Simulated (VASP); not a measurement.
Input:

```
CELL_PARAMETERS angstrom
      4.05851     0.00000     0.00000
     -2.02926     3.51478     0.00000
      0.00000     0.00000     4.24495
ATOMIC_POSITIONS crystal
  Ca 0.66667 0.33333 0.00000
  Ga 0.00000 0.00000 0.50000
  Si 0.33333 0.66667 0.50000
```

Calculation: PBEsol GGA, VASP's PBE PAW potentials (set 64) (plane waves; VASP). Settings: 480 eV cut-off, 8×8×8 Γ-centred mesh, first-order Methfessel-Paxton smearing of 0.10 eV, potentials Ca_sv Ga_d Si.

Q: Give the stress tensor in GPa (positive for a compressed cell).

A: 
```
2.77  0.00  0.00
0.00  2.77  0.00
0.00  0.00  1.60
```
The pressure is its mean diagonal, 2.38 GPa.

The structure comes from a computed database's CaGaSi entry (P-6m2); how it stands against other phases isn't given here. This cell was strained or had an atom moved on purpose. The electron count is odd and the run is not spin-polarised, which forces a metal.
